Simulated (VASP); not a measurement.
All values below come from LDA (Ceperley-Alder, Perdew-Zunger), VASP's LDA PAW potentials (set 64) (plane waves; VASP).

Gaps are without spin-orbit coupling.

**Question.** Order these relaxed crystals by band gap, smallest first: Mg2TeS, R3m (160); CaSe, Fm-3m (225); Mg3Sb2, P-3m1 (164); Na2S, Fm-3m (225).

**Answer.** Mg3Sb2, P-3m1 (164) (0.14 eV), Mg2TeS, R3m (160) (1.39 eV), CaSe, Fm-3m (225) (1.71 eV), Na2S, Fm-3m (225) (2.52 eV)
